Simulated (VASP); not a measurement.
# LaP (F-43m) in VASP: notebook

Runs on LaP. Level: r2SCAN. Tasks: single point.

Everything below comes from runs of VASP 6.6.1. Logs are shortened: lines on timing, memory, paths and dates and some standing lists are left out, and cuts for length are marked.

**1. The cell of the first run**

It takes space group F-43m (No. 216, cubic). Conventional cell: a = 6.633 Å, b = 6.633 Å, c = 6.633 Å, α = 90.00°, β = 90.00°, γ = 90.00°. La (site symmetry -43m) has 4 P at 2.87 Å within 3.8 Å. P (site symmetry -43m) has 4 La at 2.87 Å within 3.8 Å.

**2. Single point, r2SCAN**

Input file POSCAR:

```
LaP
1.0
    0.0000000000      3.3163968422      3.3163968422
    3.3163968422      0.0000000000      3.3163968422
    3.3163968422      3.3163968422      0.0000000000
La P
1 1
Direct
    0.0000000000      0.0000000000      0.0000000000
    0.2500000000      0.2500000000      0.2500000000
```

Input file INCAR.step1:

```
PREC = Accurate ; ENCUT = 550
ISMEAR = 0 ; SIGMA = 0.05
LREAL = False ; LASPH = True
NELM = 200 ; NBANDS = 15
GGA = PE ; ALGO = Normal
EDIFF = 1E-5 ; LWAVE = True
LCHARG = False ; GGA_COMPAT = False
LMAXMIX = 6
```

Input file INCAR.step2:

```
PREC = Accurate ; ENCUT = 550
EDIFF = 1E-6 ; ISMEAR = 0
SIGMA = 0.05 ; LREAL = False
LASPH = True ; NELM = 200
ALGO = Normal ; ISIF = 2
LWAVE = False ; LCHARG = True
METAGGA = R2SCAN ; LMIXTAU = True
LELF = True ; LVHAR = True
NBANDS = 15 ; ISTART = 1
GGA_COMPAT = False ; LMAXMIX = 6
```

Input file KPOINTS:

```
regular mesh
0
Gamma
  6 6 6
```

Potentials or basis: VASP PAW PBE potentials, release 64 (La, P).

On the command line:

```
$ cat potpaw_PBE.64/La/POTCAR potpaw_PBE.64/P/POTCAR > POTCAR
$ cp INCAR.step1 INCAR
$ mpirun -np 1 vasp_std > vasp.out
$ cp INCAR.step2 INCAR
$ mpirun -np 1 vasp_std > vasp.out
```

OUTCAR:

```text
PREC = Accurate
   ENCUT = 550
   EDIFF = 1E-6
   ISMEAR = 0
   LREAL = False
   LASPH = True
   NELM = 200
   ISIF = 2
   METAGGA = R2SCAN
   ISTART = 1

 ion  position               nearest neighbor table
   1  0.000  0.000  0.000-   2 2.87   2 2.87   2 2.87   2 2.87
   2  0.250  0.250  0.250-   1 2.87   1 2.87   1 2.87   1 2.87

  LATTYP: Found a face centered cubic cell.
 ALAT       =     6.6327936844

  Lattice vectors:

 A1 = (   0.0000000000,   3.3163968422,   3.3163968422)
 A2 = (   3.3163968422,   0.0000000000,   3.3163968422)
 A3 = (   3.3163968422,   3.3163968422,   0.0000000000)

Analysis of symmetry for initial positions (statically):
=====================================================================
 Subroutine PRICEL returns:
 Original cell was already a primitive cell.

 Routine SETGRP: Setting up the symmetry group for a
 face centered cubic supercell.

 Subroutine GETGRP returns: Found 24 space group operations
 (whereof 24 operations were pure point group operations)
 out of a pool of 48 trial point group operations.

The static configuration has the point symmetry T_d .

Analysis of symmetry for dynamics (positions and initial velocities):
=====================================================================
 Subroutine PRICEL returns:
 Original cell was already a primitive cell.

 Routine SETGRP: Setting up the symmetry group for a
 face centered cubic supercell.

 Subroutine GETGRP returns: Found 24 space group operations
 (whereof 24 operations were pure point group operations)
 out of a pool of 48 trial point group operations.

The dynamic configuration has the point symmetry T_d .

 Subroutine INISYM returns: Found 24 space group operations
 (whereof 24 operations are pure point group operations),
 and found     1 'primitive' translations

----------------------------------------------------------------------------------------

                                     Primitive cell

  volume of cell :      72.9507

  direct lattice vectors                    reciprocal lattice vectors
     0.000000000  3.316396842  3.316396842    -0.150766034  0.150766034  0.150766034
     3.316396842  0.000000000  3.316396842     0.150766034 -0.150766034  0.150766034
     3.316396842  3.316396842  0.000000000     0.150766034  0.150766034 -0.150766034

  length of vectors
     4.690093392  4.690093392  4.690093392     0.261134431  0.261134431  0.261134431

  position of ions in fractional coordinates (direct lattice)
     0.000000000  0.000000000  0.000000000
[... 79 lines left out ...]
   PSTRESS=    0.0 pullay stress
   NELECT =      16.0000    total number of electrons
   NUPDOWN=      -1.0000    fix difference up-down
   EMIN   =  10.00;   EMAX   =-10.00  energy-range for DOS
   EFERMI =   0.00;   METHOD = LEGACY
   ISMEAR =     0;   SIGMA  =   0.05  broadening in eV -4-tet -1-fermi 0-gaus
   EFERMI_NEDOS =   21; number of points for ismear=-14 and -15
   IALGO  =     38    algorithm
   IMIX   =      4    mixing-type and parameters
     AMIX     =   0.40;   BMIX     =  1.00
     AMIX_MAG =   1.60;   BMIX_MAG =  1.00
  volume/ion in A,a.u.               =      36.48       246.15
  Fermi-wavevector in a.u.,A,eV,Ry     =   0.987275  1.865680 13.261773  0.974713
  Thomas-Fermi vector in A             =   2.118718
   LORBIT       =      0    0 simple, 1 ext, 2 COOP (PROOUT), +10 PAW based schemes
   METAGGA = R2SCAN    functional components
   LHFCALC =     F    Hartree Fock is set to
   AEXX    =    0.0000 exact exchange contribution
   IVDW    =     0    specifies the selected vdW correction
   LEPSILON=     F    determine dielectric tensor
   LRPA    =     F    only Hartree local field effects (RPA)
 non-spin polarized calculation
 Gauss-broadening in eV      SIGMA  =   0.05
  energy-cutoff  :      550.00
  volume of cell :       72.95
 maximum number of plane-waves:      2158
   NGX = 17   NGY = 17   NGZ = 17

 number of electron      16.0000001 magnetization

 Free energy of the ion-electron system (eV)
  ---------------------------------------------------
  ext. energy  EPLUGINS =         0.00000000
  ---------------------------------------------------
  free energy    TOTEN  =       -41.39130557 eV

  energy without entropy =      -41.39130557  energy(sigma->0) =      -41.39130557

 E-fermi :   3.8587     XC(G=0):  -8.6466

 val. band max:        3.5961720824   @ k =  -0.3333   0.5000   0.1667
 cond. band min:       5.3639380639   @ k =  -0.3333   0.5000   0.1667
 fundamental gap:      1.7677659814
 Fermi energy:         3.8587326275

 k-point     1 :       0.0000    0.0000    0.0000
  band No.  band energies     occupation
      1     -29.2806      2.00000
      2     -12.5011      2.00000
      3     -12.5011      2.00000
      4     -12.5011      2.00000
      5      -5.1394      2.00000
      6       2.3376      2.00000
      7       2.3376      2.00000
      8       2.3376      2.00000
      9       5.7649      0.00000
     10       6.9633      0.00000
     11       6.9633      0.00000
     12       6.9633      0.00000
     13       7.0225      0.00000
     14       7.0226      0.00000
[... 257 lines left out ...]
      2     -12.8088      2.00000
      3     -12.6301      2.00000
      4     -12.5983      2.00000
      5      -4.3582      2.00000
      6       2.1036      2.00000
      7       3.0545      2.00000
      8       3.5962      2.00000
      9       5.3639      0.00000
     10       6.5480      0.00000
     11       6.8527      0.00000
     12       6.9567      0.00000
     13       7.0352      0.00000
     14       7.1577      0.00000
     15       7.2382      0.00000

------------------------ aborting loop because EDIFF is reached ----------------------------------------

  FORCE on cell =-STRESS in cart. coord.  units (eV):
  Direction    XX          YY          ZZ          XY          YZ          ZX
  --------------------------------------------------------------------------------------
  -------------------------------------------------------------------------------------
  Total       -0.0519141     -0.0519141     -0.0519141     -0.0000000     -0.0000000      0.0000000
  in kB       -1.1401627     -1.1401627     -1.1401627     -0.0000000     -0.0000000      0.0000000
  external PRESSURE =      -1.1401627 kB  Pullay stress =       0.0000000 kB

 VOLUME and BASIS-vectors are now :
 -----------------------------------------------------------------------------
  energy-cutoff  :      550.00
  volume of cell :       72.95
      direct lattice vectors                 reciprocal lattice vectors
     0.000000000  3.316396842  3.316396842    -0.150766034  0.150766034  0.150766034
     3.316396842  0.000000000  3.316396842     0.150766034 -0.150766034  0.150766034
     3.316396842  3.316396842  0.000000000     0.150766034  0.150766034 -0.150766034

 POSITION                                       TOTAL-FORCE (eV/Angst)
 -----------------------------------------------------------------------------------
      0.00000      0.00000      0.00000         0.000000      0.000000      0.000000
      1.65820      1.65820      1.65820        -0.000000     -0.000000     -0.000000
 -----------------------------------------------------------------------------------
    total drift:                               -0.000000     -0.000000     -0.000000

  FREE ENERGIE OF THE ION-ELECTRON SYSTEM (eV)
  ---------------------------------------------------
  free  energy   TOTEN  =       -41.3913055732 eV

  energy  without entropy=      -41.3913055732  energy(sigma->0) =      -41.39130557
```

It took 3.1 min on 1 thread of Intel Xeon 8259CL, shared host; peak memory 0.24 GiB.

What came out:

```
Free energy            : -41.3913 eV
Pressure               : -0.1 GPa
Band gap on the k mesh : 1.77 eV
```

Caveat: the PAW data sets were made with another functional, which shifts forces and pressure a little; spin-orbit coupling is left out, which moves the levels of the heavy elements.

**3. Single point, r2SCAN (37.20 Å³/atom)**

This run uses another cell than the first one, of 37.20 Å³/atom.

Input file POSCAR:

```
LaP
1.0
    0.0000000000      3.3383603753      3.3383603753
    3.3383603753      0.0000000000      3.3383603753
    3.3383603753      3.3383603753      0.0000000000
La P
1 1
Direct
    0.0000000000      0.0000000000      0.0000000000
    0.2500000000      0.2500000000      0.2500000000
```

Input file INCAR.step1:

```
  PREC = Accurate
  ENCUT = 550
  ISMEAR = 0
  SIGMA = 0.05
  LREAL = False
  LASPH = True
  NELM = 200
  NBANDS = 15
  GGA = PE
  ALGO = Normal
  EDIFF = 1E-5
  LWAVE = True
  LCHARG = False
  GGA_COMPAT = False
  LMAXMIX = 6
```

Input file INCAR.step2:

```
  PREC = Accurate
  ENCUT = 550
  EDIFF = 1E-6
  ISMEAR = 0
  SIGMA = 0.05
  LREAL = False
  LASPH = True
  NELM = 200
  ALGO = Normal
  ISIF = 2
  LWAVE = False
  LCHARG = True
  METAGGA = R2SCAN
  LMIXTAU = True
  LELF = True
  LVHAR = True
  NBANDS = 15
  ISTART = 1
  GGA_COMPAT = False
  LMAXMIX = 6
```

KPOINTS is that of step 2.

Potentials or basis: VASP PAW PBE potentials, release 64 (La, P).

On the command line:

```
$ cat potpaw_PBE.64/La/POTCAR potpaw_PBE.64/P/POTCAR > POTCAR
$ cp INCAR.step1 INCAR
$ mpirun -np 1 vasp_std > vasp.out
$ cp INCAR.step2 INCAR
$ mpirun -np 1 vasp_std > vasp.out
```

Run time: 2.9 min. Hardware: 1 thread of Intel Xeon 8259CL, shared host; peak memory 0.23 GiB.

The run converged. Its results:

```
Free energy            : -41.3861 eV
Pressure               : -1.0 GPa
Band gap on the k mesh : 1.78 eV
```

Levels at points of the mesh, in eV from the valence-band top:
```tsv
k point	band 5	band 6	band 7	band 8	band 9	band 10	band 11	band 12
(0.00, 0.00, 0.00)	-8.69	-1.21	-1.21	-1.21	2.15	3.31	3.31	3.31
(0.50, 0.00, 0.00)	-8.15	-1.08	-0.81	-0.81	2.85	3.13	3.13	3.13
(0.50, 0.50, 0.00)	-7.96	-1.84	-0.01	-0.01	1.86	3.00	3.24	3.33
```

Caveat: the PAW data sets were made with another functional, which shifts forces and pressure a little; spin-orbit coupling is left out, which moves the levels of the heavy elements. A k mesh can miss the band edges.

(Continued in part 2 of 2.)
